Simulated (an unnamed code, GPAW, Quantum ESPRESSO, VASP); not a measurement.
LaNi2B2C (I4/mmm, 6 atoms in the cell) computed with different codes at matched settings

Self-consistent single point.

```xyz
6
Lattice="-1.8892 1.8892 4.9092 1.8892 -1.8892 4.9092 1.8892 1.8892 -4.9092" Properties=species:S:1:pos:R:3 pbc="T T T"
La     0.0000     0.0000     0.0000
Ni     0.0000     1.8892     2.4546
Ni     1.8892     0.0000     2.4546
B      0.0000     0.0000     3.4181
B      0.0000     0.0000     6.4003
C      0.0000     0.0000     4.9092
```

Shared settings, as the unnamed code writes them: kpoints.mp_grid.grid = 5 5 5; scf.occupations.method = fermi_dirac; scf.occupations.width = 0.1 eV. Potentials and cutoffs stand in the table.

```
code                                                                      model  pressure (GPa)  largest force (eV/Å)   cutoff
----------------  -------------------------------------------------------------  --------------  --------------------  -------
GPAW              LDA (Perdew-Wang 92), GPAW PAW datasets LDA (gpaw-data 1.0.1)               –                 0.155   950 eV
Quantum ESPRESSO            LDA (PZ), GBRV 1.5 ultrasoft (LDA) pseudopotentials           -8.37                 0.172    50 Ry
unnamed                                     LDA (PW92), PAW files made with PBE           -8.83                 0.160  default
VASP                               LDA (PZ), VASP's LDA PAW potentials (set 64)           -9.19                 0.161   400 eV
```

A dash marks a value that a program does not give, or that is left out as unsure.

On the unnamed code's run: spin polarisation is off.

The spread over the programs that give each value: pressure within 0.82 GPa; largest force within 0.017 eV/Å.

The unnamed code's pressure is given at a fixed set of plane waves, as the other plane-wave codes print theirs; with its correction for the finite basis it is -8.71 GPa. The pressure of GPAW is left out: its cutoff lies under the one at which its stress was checked. The same LDA comes in different parametrisations, which differ slightly.

On the base mesh (8 8 8) the same programs gave: the unnamed code pressure -8.85 GPa; Quantum ESPRESSO pressure -8.38 GPa; VASP pressure -9.08 GPa. The largest force falls there to 0.036 eV/Å in GPAW, 0.045 in the unnamed code, 0.055 in Quantum ESPRESSO and 0.046 in VASP, so most of the force in the table comes from the coarse 5 5 5 mesh, though the programs agree on it.

VASP's run is marked for a possible Pulay error in its stress at this cutoff; no cutoff test was made.

The starting cell comes from a database of computed structures (which also holds hypothetical and non-ambient phases and stackings), without a prior relaxation at this level.

Left out of this page: Elk (not drawn, or without a comparable value).

Keys are those of the unnamed code.
